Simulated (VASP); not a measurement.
Method: PBE GGA with D3 dispersion (Becke-Johnson damping) with spin-orbit coupling, VASP's PBE PAW potentials (set 64) (plane waves; VASP).

The input files of a VASP run:

KPOINTS_OPT:
```
k-points along high-symmetry lines
5
Line-mode
Reciprocal
  0.000000   0.000000   0.000000 ! GAMMA
 -0.500000   0.500000   0.000000 ! Y

 -0.500000   0.500000   0.000000 ! Y
 -0.265879   0.734121   0.000000 ! C_0

  0.265879   0.265879   0.000000 ! SIGMA_0
  0.000000   0.000000   0.000000 ! GAMMA

  0.000000   0.000000   0.000000 ! GAMMA
  0.000000   0.000000   0.500000 ! Z

  0.000000   0.000000   0.500000 ! Z
  0.265879   0.265879   0.500000 ! A_0

 -0.265879   0.734121   0.500000 ! E_0
 -0.500000   0.500000   0.500000 ! T

 -0.500000   0.500000   0.500000 ! T
 -0.500000   0.500000   0.000000 ! Y

  0.000000   0.000000   0.000000 ! GAMMA
  0.000000   0.500000   0.000000 ! S

  0.000000   0.500000   0.000000 ! S
  0.000000   0.500000   0.500000 ! R

  0.000000   0.500000   0.500000 ! R
  0.000000   0.000000   0.500000 ! Z

  0.000000   0.000000   0.500000 ! Z
 -0.500000   0.500000   0.500000 ! T
```

### POSCAR
```
HfSi2
1.0
  1.8187371158  -7.1724723082   0.0000000000
  1.8187371158   7.1724723082   0.0000000000
  0.0000000000   0.0000000000   3.6358298808
Si Hf
4 2
direct
  0.5548736725   0.4451263275   0.2500000000
  0.4451263275   0.5548736725   0.7500000000
  0.2498422110   0.7501577890   0.2500000000
  0.7501577890   0.2498422110   0.7500000000
  0.8952697967   0.1047302033   0.2500000000
  0.1047302033   0.8952697967   0.7500000000
```

KPOINTS:
```
Regular mesh
0
G
8 8 8
```

INCAR:
```
! general
SYSTEM     = HfSi2
PREC       = Accurate
ENCUT      = 400
LREAL      = .FALSE.
LASPH      = .TRUE.

! electronic loop
EDIFF      = 1E-6
NELM       = 100
ALGO       = Normal
LMAXMIX    = 6

! smearing
ISMEAR     = 0
SIGMA      = 0.05

! functional
GGA        = PE
IVDW       = 12
GGA_COMPAT = .FALSE.

! spin
MAGMOM     = 18*0
LSORBIT    = .TRUE.

! output
LWAVE      = .FALSE.
LCHARG     = .FALSE.
```

POTCAR, in this order: Si Hf_pv (PBE.64 set). Program: vasp_ncl.

The resulting files:

File OSZICAR:
```
       N       E                     dE             d eps       ncg     rms          rms(c)
DAV:   1     0.125232833973E+03    0.12523E+03   -0.15402E+04  9464   0.122E+03
DAV:   2    -0.381934187369E+02   -0.16343E+03   -0.15938E+03 11232   0.294E+02
DAV:   3    -0.473267217491E+02   -0.91333E+01   -0.89726E+01 11676   0.506E+01
DAV:   4    -0.475155518734E+02   -0.18883E+00   -0.18659E+00 11272   0.781E+00
DAV:   5    -0.475189318780E+02   -0.33800E-02   -0.33704E-02 11220   0.966E-01    0.773E+01
DAV:   6    -0.463438714483E+02    0.11751E+01   -0.34920E+00 10388   0.874E+00    0.473E+01
DAV:   7    -0.462462115720E+02    0.97660E-01   -0.75571E-01 11224   0.477E+00    0.238E+01
DAV:   8    -0.462426438099E+02    0.35678E-02   -0.32870E-02 11332   0.106E+00    0.209E+00
DAV:   9    -0.462295889664E+02    0.13055E-01   -0.81622E-02 10424   0.132E+00    0.498E-01
DAV:  10    -0.462296494628E+02   -0.60496E-04   -0.48927E-03 10804   0.396E-01    0.251E-01
DAV:  11    -0.462296272584E+02    0.22204E-04   -0.23478E-04 11292   0.697E-02    0.787E-02
DAV:  12    -0.462296280909E+02   -0.83242E-06   -0.62613E-06 10932   0.154E-02
   1 F= -.49067770E+02 E0= -.49066760E+02  d E =-.202015E-02  mag=     0.0000    -0.0000     0.0000
       N       E                     dE             ncg
```

OUTCAR:
```
------------------------ aborting loop because EDIFF is reached ----------------------------------------
 Edisp (eV)   -2.83814
  FORCE on cell =-STRESS in cart. coord.  units (eV):
  Direction    XX          YY          ZZ          XY          YZ          ZX
  --------------------------------------------------------------------------------------
  Total      -0.09276    -0.03458    -0.05894     0.00000    -0.00000     0.00000
  in kB      -1.56667    -0.58409    -0.99552     0.00000    -0.00000     0.00000
  external pressure =       -1.05 kB  Pullay stress =        0.00 kB
  volume of cell :       94.86
      direct lattice vectors                 reciprocal lattice vectors
     1.818737116 -7.172472308  0.000000000     0.274916037 -0.069710970  0.000000000
     1.818737116  7.172472308  0.000000000     0.274916037  0.069710970  0.000000000
     0.000000000  0.000000000  3.635829881     0.000000000  0.000000000  0.275040371
  FREE ENERGIE OF THE ION-ELECTRON SYSTEM (eV)
  ---------------------------------------------------
  free  energy   TOTEN  =       -49.0677697599 eV

  energy  without entropy=      -49.0657496090  energy(sigma->0) =      -49.06675968

 Ion:    1  E_soc:     -0.0009864

 Ion:    2  E_soc:     -0.0009864

 Ion:    3  E_soc:     -0.0009438

 Ion:    4  E_soc:     -0.0009438

 Ion:    5  E_soc:     -1.3442291

 Ion:    6  E_soc:     -1.3442291
```
(Selected blocks of OUTCAR.)

The structure comes from a measured HfSi2 entry (Cmcm) of the Crystallography Open Database, whose conditions weren't checked. It was relaxed first.
